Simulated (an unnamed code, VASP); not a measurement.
# Cross-check of WS2 (2H-WS2 monolayer) between VASP and the unnamed code

Aim: how closely do two programs agree when they are given the same cell, functional and k mesh? The cell is taken from a series of runs on this material, whose earlier steps may have relaxed, scaled, displaced or heated it; both programs get it as it stands.

Program: the unnamed code. Level of theory: plane waves, with VASP 6.6.1 beside it; PBE with D3(BJ). Results are calculated unless marked as measured.

## 1. Set-up

The cell holds 3 atoms: 2 S and 1 W. Its edges and angles: a = 3.159 Å, b = 3.159 Å, c = 21.152 Å, α = 90.0°, β = 90.0°, γ = 120.0°. Vacuum lies along c.

## 2. VASP: single point, PBE with D3(BJ)

A single point takes one fixed geometry, so differences don't come from the geometry; what else differs is listed under the comparison.

Lines of VASP's logs that name or quote its potential files are left out.

File INCAR:

```
SYSTEM = WS2
PREC = Accurate
ENCUT = 520
EDIFF = 1E-06
NELM = 120
ISMEAR = -1
SIGMA = 0.02585
LREAL = .FALSE.
ALGO = Normal
GGA = PE
IVDW = 12
NBANDS = 15
LASPH = .TRUE.
LORBIT = 11
LWAVE = .FALSE.
LCHARG = .FALSE.
ISIF = 2
LDIPOL = .TRUE.
IDIPOL = 3
DIPOL = 0.5 0.5 0.5
LVHAR = .TRUE.
GGA_COMPAT = .FALSE.
EFERMI = MIDGAP
NELMDL = -8
```

File POSCAR:

```
WS2
1.0
    3.1593751635      0.0000000000      0.0000000000
   -1.5796875818      2.7360991517      0.0000000000
    0.0000000000      0.0000000000     21.1521296573
S W
2 1
Direct
    0.3333333333      0.6666666667      0.4254890711
    0.3333333333      0.6666666667      0.5745109289
    0.0000000000      0.0000000000      0.5000000000
```

File KPOINTS:

```
Automatic mesh
0
Gamma
18 18 1
0 0 0
```

Potentials, in the order of the species: S and W (PBE family, release 64).

On the command line:

```sh
mpirun -np 1 vasp_std
```

Numbers of over 12 decimals in the logs are rounded to 6 here.

The program printed:

```text
[banner, memory and clock lines left out]
running    1 mpi-ranks, on    1 nodes
 distrk:  each k-point on    1 cores,    1 groups
 distr:  one band on    1 cores,    1 groups

 POSCAR found type information on POSCAR S W
 POSCAR found :  2 types and       3 ions
 LDA part: xc-table for (Slater+PW92), standard interpolation
 POSCAR, INCAR and KPOINTS ok, starting setup
 FFT: planning ... GRIDC
 FFT: planning ... GRID_SOFT
 FFT: planning ... GRID
 WAVECAR not read
 entering main loop
       N       E                     dE             d eps       ncg     rms          rms(c)
DAV:   1     0.126258758382E+03    0.12626E+03   -0.62754E+03  1110   0.892E+02
DAV:   2    -0.114172005528E+02   -0.13768E+03   -0.12897E+03  1862   0.179E+02
DAV:   3    -0.249110549496E+02   -0.13494E+02   -0.13384E+02  1572   0.657E+01
DAV:   4    -0.251588811497E+02   -0.24783E+00   -0.24732E+00  1429   0.108E+01
DAV:   5    -0.251652300661E+02   -0.63489E-02   -0.63450E-02  1604   0.166E+00
DAV:   6    -0.251655000588E+02   -0.26999E-03   -0.26999E-03  1525   0.341E-01
DAV:   7    -0.251655106272E+02   -0.10568E-04   -0.10568E-04  1664   0.605E-02
DAV:   8    -0.251655110498E+02   -0.42255E-06   -0.42261E-06  1344   0.117E-02    0.279E+01
DAV:   9    -0.239396245872E+02    0.12259E+01   -0.34130E+00  1672   0.134E+01    0.121E+01
DAV:  10    -0.237993087607E+02    0.14032E+00   -0.11145E+00  1439   0.846E+00    0.608E+00
DAV:  11    -0.237226816828E+02    0.76627E-01   -0.16496E-01  1502   0.348E+00    0.970E-01
DAV:  12    -0.237212912999E+02    0.13904E-02   -0.27976E-02  1579   0.115E+00    0.539E-01
DAV:  13    -0.237190709857E+02    0.22203E-02   -0.78432E-03  1551   0.623E-01    0.208E-01
DAV:  14    -0.237189620010E+02    0.10898E-03   -0.65449E-04  1453   0.205E-01    0.523E-02
DAV:  15    -0.237187590707E+02    0.20293E-03   -0.18067E-04  1530   0.824E-02    0.442E-02
DAV:  16    -0.237187354434E+02    0.23627E-04   -0.13188E-04  1495   0.540E-02    0.299E-02
DAV:  17    -0.237190041673E+02   -0.26872E-03   -0.26681E-05  1250   0.305E-02    0.356E-02
DAV:  18    -0.237191192013E+02   -0.11503E-03   -0.22609E-05  1446   0.230E-02    0.458E-03
DAV:  19    -0.237191874509E+02   -0.68250E-04   -0.30163E-06  1419   0.936E-03    0.125E-02
DAV:  20    -0.237192084368E+02   -0.20986E-04   -0.45243E-07  1235   0.456E-03    0.241E-03
DAV:  21    -0.237192267487E+02   -0.18312E-04   -0.52609E-07  1180   0.263E-03    0.742E-04
DAV:  22    -0.237192307475E+02   -0.39988E-05   -0.14801E-07  1094   0.143E-03    0.825E-04
DAV:  23    -0.237192326640E+02   -0.19165E-05   -0.14881E-07  1185   0.113E-03    0.518E-04
DAV:  24    -0.237192334816E+02   -0.81755E-06   -0.21037E-08  1080   0.503E-04
   1 F= -.24649932E+02 E0= -.24649932E+02  d E =-.125867E-17
```

Parts of OUTCAR (step 2):

```text
ion  position               nearest neighbor table
   1  0.333  0.667  0.425-   3 2.41   3 2.41   3 2.41
   2  0.333  0.667  0.575-   3 2.41   3 2.41   3 2.41
   3  0.000  0.000  0.500-   1 2.41   2 2.41   1 2.41   2 2.41   1 2.41   2 2.41

  LATTYP: Found a hexagonal cell.
 ALAT       =     3.1593751635
 C/A-ratio  =     6.6950357468

 Subroutine GETGRP returns: Found 12 space group operations
 (whereof 12 operations were pure point group operations)

The static configuration has the point symmetry D_3h.

 Found     37 irreducible k-points:

   k-points           NKPTS =     37   k-points in BZ     NKDIM =     37   number of bands    NBANDS=     15

   dimension x,y,z NGX =    24 NGY =   24 NGZ =  160
   dimension x,y,z NGXF=    48 NGYF=   48 NGZF=  320

   ENCUT  =  520.0 eV  38.22 Ry    6.18 a.u.   5.87  5.87 39.33*2*pi/ulx,y,z

   NELECT =      18.0000    total number of electrons

 k-points in reciprocal lattice and weights: Automatic mesh
   0.00000000  0.00000000  0.00000000       0.003
   0.05555556 -0.00000000  0.00000000       0.019
   0.11111111 -0.00000000  0.00000000       0.019
   0.16666667  0.00000000  0.00000000       0.019
   0.22222222 -0.00000000  0.00000000       0.019
   0.27777778  0.00000000  0.00000000       0.019
   0.33333333  0.00000000  0.00000000       0.019
   0.38888889  0.00000000  0.00000000       0.019
   0.44444444 -0.00000000  0.00000000       0.019
[...]
0.33333333  0.27777778  0.00000000       0.037
   0.33333333  0.33333333  0.00000000       0.006

 dipolmoment           0.000000      0.000000      0.000000 electrons x Angstroem

 average (electrostatic) potential at core
       1 -93.8098       2 -93.8098       3 -48.0484

 E-fermi :  -1.3832

 k-point     1 :       0.0000    0.0000    0.0000
  band No.  band energies     occupation
    ...
      5      -5.1485      2.00000
      6      -4.5296      2.00000
      7      -3.8986      2.00000
      8      -3.8986      2.00000
      9      -2.4916      2.00000
     10       0.6011      0.00000
     11       0.6011      0.00000
     12       0.7285      0.00000
     13       0.7285      0.00000
     14       2.6889      0.00000
    ...

 k-point     2 :       0.0556   -0.0000    0.0000
  band No.  band energies     occupation
    ...
      5      -5.0966      2.00000
      6      -4.7182      2.00000
      7      -3.9841      2.00000
      8      -3.8012      2.00000
      9      -2.5111      2.00000
     10       0.5444      0.00000
     11       0.5816      0.00000
     12       0.6800      0.00000
     13       0.7001      0.00000
     14       2.8177      0.00000
    ...

 k-point     3 :       0.1111   -0.0000    0.0000
  band No.  band energies     occupation
    ...
      5      -5.0962      2.00000
      6      -4.9466      2.00000
      7      -4.2102      2.00000
      8      -3.7114      2.00000
      9      -2.5911      2.00000
     10       0.2685      0.00000
     11       0.4642      0.00000
     12       0.5541      0.00000
     13       0.9604      0.00000
     14       3.0826      0.00000
    ...

 Edisp (eV)   -0.93070

  Total      -0.24775    -0.24775    -0.21578     0.00000    -0.00000     0.00000
  in kB      -2.17085    -2.17085    -1.89072     0.00000    -0.00000     0.00000
  external pressure =       -2.08 kB  Pullay stress =        0.00 kB

  energy-cutoff  :      520.00
  volume of cell :      182.85
      direct lattice vectors                 reciprocal lattice vectors
     3.159375164  0.000000000  0.000000000     0.316518282  0.182741916  0.000000000
    -1.579687582  2.736099152  0.000000000     0.000000000  0.365483831  0.000000000
     0.000000000  0.000000000 21.152129657     0.000000000  0.000000000  0.047276563

 POSITION                                       TOTAL-FORCE (eV/Angst)
 -----------------------------------------------------------------------------------
     -0.00000      1.82407      9.00000        -0.000000      0.000000      0.058416
     -0.00000      1.82407     12.15213        -0.000000      0.000000     -0.058416
      0.00000      0.00000     10.57606         0.000000     -0.000000      0.000000
 -----------------------------------------------------------------------------------
    total drift:                                0.000000     -0.000000     -0.000000

  FREE ENERGIE OF THE ION-ELECTRON SYSTEM (eV)
  ---------------------------------------------------
  free  energy   TOTEN  =       -24.6499322114 eV

  energy  without entropy=      -24.6499322114  energy(sigma->0) =      -24.64993221

 vacuum level on the upper side and lower side of the slab         3.324         3.324

 total charge
# of ion       s       p       d       tot
------------------------------------------
    1        1.359   2.362   0.000   3.721
    2        1.359   2.362   0.000   3.721
    3        0.565   0.715   4.248   5.528
--------------------------------------------------
tot          3.283   5.438   4.248  12.969

[... 3 further parts left out ...]
```

This run has no spin polarisation, so a moment on W, if there is one, isn't seen.

## 3. The unnamed code: single point, PBE with D3(BJ)

The unnamed code runs on its default PAW (the set named soft_2) files.

The same cell, functional, mesh and smearing now go to the unnamed code, which takes its cutoff from its data sets.

File input.yaml:

```yaml
crystal:
  lattice:
    - [3.1593751635, 0.0, 0.0]
    - [-1.5796875818, 2.7360991517, 0.0]
    - [0.0, 0.0, 21.1521296573]
  atoms:
    - { symbol: S, position: [0.3333333333, 0.6666666667, 0.4254890711] }
    - { symbol: W, position: [0.0, 0.0, 0.5] }
    - { symbol: S, position: [0.3333333333, 0.6666666667, 0.5745109289] }
kpoints:
  mp_grid: { grid: [18, 18, 1] }
  band_path:
    path: [[0, 0, 0], [0.5, 0, 0], [0.33333333, 0.33333333, 0], [0, 0, 0]]
    npoints: 16
hamiltonian:
  xc: pbe
  dispersion: d3bj
scf:
  occupations: { method: fermi_dirac, width: 0.02585 }
  convergence: { dr2_threshold: 1.0e-10 }
efield:
  axis: 3
  dipole_correction: true
  ramp_position: 0.97
  ramp_width: 0.06
  amplitude: 0
output:
  dos: { projected: true, e_range: [-6, 5] }
  write_potential: true
  write_density: true
  volumetric_format: npy
  elf: true
```

On the command line:

```sh
dft run input.yaml --threads 2 --pin off --max-ram 3072MiB --backend cpu --events-out ev --progress --plain --runs-dir out
```

The program printed:

```text
Engine: dft, aarch64-unknown-linux-gnu
Pseudopotentials: kind: paw
Pseudopotential: S, paw, valence charge 6, recommended cutoff 420 eV (normal), S.paw
Pseudopotential: W, paw, valence charge 14, recommended cutoff 420 eV (normal), W.paw
Functional definition: PBE
  parameter kappa = 0.804
  parameter beta = 0.066725
  exchange = pbe_x(kappa = kappa, mu = beta*pi^2/3)
  correlation = pbe_c(beta = beta)
Crystal: 3 atoms, lattice volume = 182.847 Å³
Basis set: ecut = 420 eV, 3515 PW (Γ)
Bands: 17, of which v1, the nominal top of the filled ones, is band 13 counted from 1 (12 counted from 0)
Symmetry: 6 space group operations
k-points: 37 of 324 (time reversal used)
Non-local potential: S, projectors of the file, l = 0: 2, l = 1: 2, l = 2: 2
Non-local potential: W, projectors of the file, l = 0: 3, l = 1: 2, l = 2: 2, l = 3: 1
PAW form: soft (Blöchl's): semilocal exchange-correlation on the pseudo side does not see the compensation charge
PAW one-centre angular grid: S, 110 points (default); XC on 64 Gauss nodes
PAW one-centre angular grid: W, 590 points (default); XC on 64 Gauss nodes
Initial density: superposition of atomic densities (neutral atoms: chi_scale 0, normalization atom), corrected by the library's trained network
Initial wavefunctions: pseudopotential atomic-orbital guess
Functional: x = pbe(κ = 0.804, μ = 0.219515), c = pbe(β = 0.066725)
SCF iter   1: F=—  HF=-12192.355241 eV  |F-HF|=—  |Δ(HF+E_count)|=         —  Δρ=3.14e-3  dr2=2.29e-2  ethr=1.77e-3  p=0.000 e·Å  D=3.58e-14 V/Å  ΔV_dip=-0.00 eV  dr2_dipole=3.84e-9  V_vac-E_F(+/−)=5.04/5.04 eV  ⟨swp⟩=9.7  Hψ=4608  notcnv=0
efield: sawtooth ramp at fractional position 0.9700 (set: `efield.ramp_position`, or a place that a band, a saddle search or an elastic batch's reference lends), width 0.0600; the density the first Hamiltonian is built on has a dipole p = 0.000 e·Å; the dipole correction subtracts the counter field D = 3.58e-14 V/Å, which shifts the + side's vacuum level by -0.00 eV against the − side's; the planar-averaged density in the ramp window peaks in size at 2.4e-5 e/Å³
preconditioner: auto → none  [insulator: Δε(μ)=1.923 eV  Ē_g=8.745 eV  σ=0.026 eV  W_gap=1.00  n_scr=12 (ndim 8)  ℏωp=11.7 eV  f_vac=0.678  D(μ)=0.00/eV (n_scr^D=0)  ε∞_Penn≈2.8]
SCF iter   2: F=—  HF=-12192.367424 eV  |F-HF|=—  |Δ(HF+E_count)|=   1.22e-2  Δρ=3.38e-3  dr2=7.02e-2  ethr=8.79e-5  p=0.000 e·Å  D=4.36e-5 V/Å  ΔV_dip=-0.00 eV  dr2_dipole=1.18e-7  V_vac-E_F(+/−)=4.60/4.61 eV  ⟨swp⟩=4.7  Hψ=1945  notcnv=0
SCF iter   3: F=—  HF=-12192.357718 eV  |F-HF|=—  |Δ(HF+E_count)|=   9.71e-3  Δρ=1.20e-3  dr2=1.88e-3  ethr=8.79e-5  p=-0.000 e·Å  D=-4.85e-5 V/Å  ΔV_dip=0.00 eV  dr2_dipole=1.18e-7  V_vac-E_F(+/−)=4.83/4.83 eV  ⟨swp⟩=3.0  Hψ=1170  notcnv=0
SCF iter   4: F=—  HF=-12192.359577 eV  |F-HF|=—  |Δ(HF+E_count)|=   1.86e-3  Δρ=1.95e-4  dr2=4.64e-5  ethr=7.22e-6  p=0.000 e·Å  D=3.58e-4 V/Å  ΔV_dip=-0.01 eV  dr2_dipole=7.17e-6  V_vac-E_F(+/−)=4.73/4.74 eV  ⟨swp⟩=2.0  Hψ=1029  notcnv=0
SCF iter   5: F=—  HF=-12192.359754 eV  |F-HF|=—  |Δ(HF+E_count)|=   1.77e-4  Δρ=2.19e-4  dr2=9.89e-4  ethr=1.78e-7  p=-0.002 e·Å  D=-2.12e-3 V/Å  ΔV_dip=0.04 eV  dr2_dipole=2.51e-4  V_vac-E_F(+/−)=4.75/4.71 eV  ⟨swp⟩=3.5  Hψ=1407  notcnv=0
SCF iter   6: F=—  HF=-12192.359641 eV  |F-HF|=—  |Δ(HF+E_count)|=   1.13e-4  Δρ=1.99e-5  dr2=2.35e-6  ethr=1.78e-7  p=-0.000 e·Å  D=-7.38e-5 V/Å  ΔV_dip=0.00 eV  dr2_dipole=3.13e-7  V_vac-E_F(+/−)=4.73/4.73 eV  ⟨swp⟩=3.0  Hψ=1038  notcnv=0
SCF iter   7: F=—  HF=-12192.359621 eV  |F-HF|=—  |Δ(HF+E_count)|=   2.02e-5  Δρ=5.96e-6  dr2=6.17e-8  ethr=9.03e-9  p=-0.000 e·Å  D=-6.74e-6 V/Å  ΔV_dip=0.00 eV  dr2_dipole=9.46e-10  V_vac-E_F(+/−)=4.73/4.73 eV  ⟨swp⟩=2.6  Hψ=1117  notcnv=0
SCF iter   8: F=—  HF=-12192.359621 eV  |F-HF|=—  |Δ(HF+E_count)|=   6.86e-8  Δρ=1.27e-6  dr2=3.82e-9  ethr=2.37e-10  p=0.000 e·Å  D=1.55e-7 V/Å  ΔV_dip=-0.00 eV  dr2_dipole=4.52e-12  V_vac-E_F(+/−)=4.73/4.73 eV  ⟨swp⟩=2.3  Hψ=1107  notcnv=0
SCF iter   9: F=—  HF=-12192.359621 eV  |F-HF|=—  |Δ(HF+E_count)|=   8.92e-9  Δρ=3.49e-7  dr2=2.64e-10  ethr=1.47e-11  p=-0.000 e·Å  D=-4.19e-7 V/Å  ΔV_dip=0.00 eV  dr2_dipole=3.87e-15  V_vac-E_F(+/−)=4.73/4.73 eV  ⟨swp⟩=2.4  Hψ=1043  notcnv=0
SCF iter  10: F=-12192.359621 eV  HF=-12192.359621 eV  |F-HF|=0.00e0  |Δ(HF+E_count)|=  8.59e-10  Δρ=5.58e-8  dr2=7.07e-12  ethr=1.00e-12  p=0.000 e·Å  D=3.08e-7 V/Å  ΔV_dip=-0.00 eV  dr2_dipole=2.87e-13  V_vac-E_F(+/−)=4.73/4.73 eV  ⟨swp⟩=3.9  Hψ=1991  notcnv=0
SCF 1 converged in 10 iterations: F = -12192.359621 eV  dr2 = 7.07e-12
  greatest PAW one-centre occupation: 1.000 electrons in one spin orbital (limit 2), on the W atom at site 1 (counted from 0), in its partial waves of l = 0
NSCF: frozen V_eff on 49 k-points
efield: sawtooth ramp at fractional position 0.9700 (kept from the solve that this one continues, or follows in the run), width 0.0600; the density the first Hamiltonian is built on has a dipole p = 0.000 e·Å; the dipole correction subtracts the counter field D = 3.08e-7 V/Å, which shifts the + side's vacuum level by -0.00 eV against the − side's; the planar-averaged density in the ramp window peaks in size at 1.7e-6 e/Å³
WARN: The output density's exchange-correlation potential varies sharply where the density is thin. Do not read a vacuum level from v_tot or v_xc, or from such a field of the output density. On a cell that repeats whose density bears no net charge and no dipole along the vacuum's axis use v_es (v_loc + v_h of the components); under efield.dipole_correction with no amplitude use v_es + v_field, which holds any externa [...]
SCF converged after 10 iterations
Free energy (F): -12192.359621 eV
Harris-Foulkes:  -12192.359621 eV  (|F-HF|=0.00e0)
Internal energy: -12192.359621 eV  (E = F + TS)
E sigma→0 (E₀):  -12192.359621 eV
Fermi energy:    0.156773 eV
Dipole field:    D = -0.000000 V/Å  (p = -0.000000 e·Å, saw-weighted, corrected)
Work function:   Φ+ = 4.7279 eV   Φ− = 4.7279 eV
Levels:          The Fermi level and band energies are counted from a zero that moves with the ramp; work functions are not
--- Per-component energies (eV) ---
  E_band       = -495.079643
  E_kinetic    = 666.304716
  E_local      = -17242.800014  (includes V_loc(G=0)·N_el)
  E_nonlocal   = 57.290749
  E_hartree    = 8287.089093
  E_xc         = -462.122210
  E_vxc        = -414.961391  (∫ρ·V_xc dr)
  E_paw        = -9763.128064  (= ΣΔE_a)
  E_vpaw       = -135.091840  (= ΣTr[D̂ρ^β])
  E_aug_tail   = -0.000063  (compensation charges beyond the density's cutoff)
  E_efield     = 0.000000  (sawtooth field / dipole correction)
  E_vefield    = 0.000000  (∫n·V_field dr)
  E_ewald      = 6265.936958
  E_disp       = -0.930786  (pairwise vdW)
  E_smearing   = -0.000000  (= −TS)
  E_closure    = 0.000000  (closes the sum)
  Σ components = -12192.359621   (vs F -12192.359621, Δ=0.00e0)
--- Band table (eV; the first three rows and the last of 37) ---
  k-point 0: bands = [... 9 lower, -2.9951, -2.3684, -2.3684, -0.9343, 2.1381, 2.1381, 2.2700, 2.2700]
  k-point 1: bands = [... 9 lower, -3.1863, -2.4539, -2.2683, -0.9537, 2.0822, 2.1228, 2.2215, 2.2383]
  k-point 2: bands = [... 9 lower, -3.4142, -2.6802, -2.1747, -1.0341, 1.8093, 2.0037, 2.0962, 2.5019]
  k-point 36: bands = [... 9 lower, -4.6971, -4.0895, -3.2308, -0.8016, 1.1186, 2.4910, 3.2693, 4.8374]
```

It took 11 s on 2 threads of Arm Neoverse V2, shared host; peak memory 0.45 GiB.

In the SCF lines HF is the Harris–Foulkes energy and dr2 the Hartree energy of the density residual, in eV; the loop may stop once dr2 is under the threshold and the program's other checks hold. Hψ counts applications of the Hamiltonian.

## 4. Differences

Known differences besides the potentials themselves: the data sets hold 26 valence electrons in the unnamed code (on its default PAW (the set named soft_2) files) and 18 in VASP; the cutoff is 420 eV in the unnamed code and 520 eV in VASP. Total energies have different zeros and are not compared.

Both answers:

```tsv
quantity	unnamed code	VASP	difference
gap on the k mesh (eV)	1.920	1.913	+0.007
```

A gap on the mesh is an upper bound, since the band edges may lie between its points; neither run holds spin-orbit coupling, which can move the band edges of a compound of W. Where the cell holds vacuum, a pressure given here is an average over it and none of the material.

## 5. Results

| Property | Result |
| --- | --- |
| difference in gap on the k mesh (single point, PBE with D3(BJ)) | 0.0069 eV |

What this shows: The difference in gap on the k mesh is 0.0069 eV (single point, PBE with D3(BJ)), within the 0.08 eV picked in this series as the mark of a large difference. The data sets hold unlike numbers of valence electrons (26 in the unnamed code and 18 in VASP), so part of the differences may come from the potentials. Such differences can come from data sets, numerical settings and the points named under the comparisons, not from the functional's error against experiment.

[Lines on the potential files, build, host, timing and source positions are cut from VASP's logs without a mark.]

[Logs are printed without paths, hosts, clocks, repeated set-up lines and the standing remarks that a program may print on its own settings, such as how far it seeks lower states.]

[Hosts, paths, dates, database ids (printed as entryN), source tags and the programs' standing remarks are cut or masked in the printed files.]

[VASP runs that did not converge can be left out without a line of their own.]
